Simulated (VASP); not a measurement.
Here is a VASP 6.6.1 calculation.

Contents of INCAR:

```
SYSTEM = W2CO2
ALGO     = Fast           ! electronic algorithm
DIPOL    = 0.5 0.5 0.500
EDIFF    = 1E-6           ! SCF threshold, eV
ENCUT    = 520            ! plane-wave cutoff, eV
GGA      = PE             ! functional
IDIPOL   = 3            
ISIF     = 2              ! what is computed and relaxed
ISMEAR   = 0              ! smearing method
IVDW     = 12             ! dispersion correction
LASPH    = .True.         ! aspherical terms in the spheres
LCHARG   = .False.        ! write CHGCAR
LDIPOL   = .True.       
LREAL    = .False.        ! projectors in reciprocal space
LWAVE    = .False.        ! write WAVECAR
NBANDS   = 30             ! bands
NELM     = 100            ! most SCF steps
PREC     = Accurate       ! precision mode
SIGMA    = 0.1            ! smearing width, eV
```

KPOINTS

```
k-points
0
Gamma
  15 15 1
  0 0 0
```

POSCAR

```
W2CO2
1.0
    2.9706377278      0.0000000000      0.0000000000
   -1.4853188639      2.5726477377      0.0000000000
    0.0000000000      0.0000000000     34.0000000000
W C O
2 1 2
Direct
    0.3333333333      0.6666666667      0.5345142681
    0.6666666667      0.3333333333      0.4654857319
    0.0000000000      0.0000000000      0.5000000000
    0.6666666667      0.3333333333      0.5697966302
    0.3333333333      0.6666666667      0.4302033698
```

Potentials or basis: VASP PAW PBE potentials, release 64 (W_sv, C, O).

The run is started by

```sh
$ cat potpaw_PBE.64/W_sv/POTCAR potpaw_PBE.64/C/POTCAR potpaw_PBE.64/O/POTCAR > POTCAR
$ mpirun -np 1 vasp_std > vasp.out
```

**Question.** What does it give for the dispersion energy per atom?

**Answer.** -0.250 eV.

**Question.** Estimate the band gap on the k mesh.

**Answer.** None (metal or under the smearing width).

**Question.** Predict the largest force.

**Answer.** 0.129 eV/Å.

Forces in eV/Å, atoms in the order of the input:
```
W    0.000  0.000 -0.053
W    0.000  0.000  0.053
C    0.000  0.000  0.000
O    0.000  0.000  0.129
O    0.000  0.000 -0.129
```

The run has no spin-orbit coupling, so splittings on W are missing.

Time and hardware: the PBE+D3(BJ) single point behind this (5 atoms in its input) took 4.7 min on one MPI rank of Intel Xeon Platinum 8375C (Ice Lake). The host was shared, so the time is rough.
